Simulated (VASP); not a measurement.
These are optB86b-vdW, VASP's PBE PAW potentials (set 64) (plane waves; VASP 6.6.1) values and carry that method's errors.

A VASP calculation is set up with these files.

File POSCAR:
```
TlBr
1
    3.9625293771    -0.0000000000    -0.0000000000
    0.0000000000     3.9625293771    -0.0000000000
   -0.0000000000     0.0000000000     3.9625293771
Tl Br
1 1
Direct
  0.0000000000   0.0000000000   0.0000000000
  0.5000000000   0.5000000000   0.5000000000
```

### INCAR
```
# general
SYSTEM   = TlBr
PREC     = Accurate
ENCUT    = 520
LREAL    = .False.
LASPH    = .True.

# electronic loop
EDIFF    = 1E-6
NELM     = 100
ALGO     = Normal
LMAXMIX  = 4

# smearing
ISMEAR   = 0
SIGMA    = 0.05

# functional
GGA      = MK
LUSE_VDW = .True.
AGGAC    = 0.0
PARAM1   = 0.1234
PARAM2   = 1.0

# ions
IBRION   = 2
NSW      = 60
ISIF     = 3
EDIFFG   = -0.01

# output
LWAVE    = .False.
LCHARG   = .False.
```

File KPOINTS:
```
Automatic mesh
0
Gamma
6 6 6
0 0 0
```

POTCAR, in this order: Tl_d Br (PBE.64 set). Program: vasp_std.

Unless said otherwise, spin-orbit coupling is left out, though it shifts the bands of the heavy elements here.

### Question
Estimate the energy per atom (σ→0), band gap (on the k-mesh).

### Answer

```yaml
energy per atom (σ→0): -0.440 eV/atom
band gap (on the k-mesh): 1.82 eV
```

File OSZICAR:
```
...
DAV:   6    -0.900271994874E+00    0.22917E+00   -0.41648E-01   640   0.368E+00    0.162E+00
DAV:   7    -0.879371722833E+00    0.20900E-01   -0.12816E-01   590   0.182E+00    0.870E-01
DAV:   8    -0.880515751564E+00   -0.11440E-02   -0.15994E-02   584   0.956E-01    0.131E-01
DAV:   9    -0.880357000895E+00    0.15875E-03   -0.10729E-03   676   0.205E-01    0.666E-02
DAV:  10    -0.880496819977E+00   -0.13982E-03   -0.32004E-04   572   0.113E-01    0.165E-02
DAV:  11    -0.880497309242E+00   -0.48927E-06   -0.28899E-05   584   0.421E-02    0.549E-03
DAV:  12    -0.880497883269E+00   -0.57403E-06   -0.23969E-06   582   0.104E-02
   1 F= -.88049788E+00 E0= -.88049788E+00  d E =-.880498E+00
```

The compound is TlBr in the CsCl type structure. It was relaxed first. The start is the result of an earlier pass.
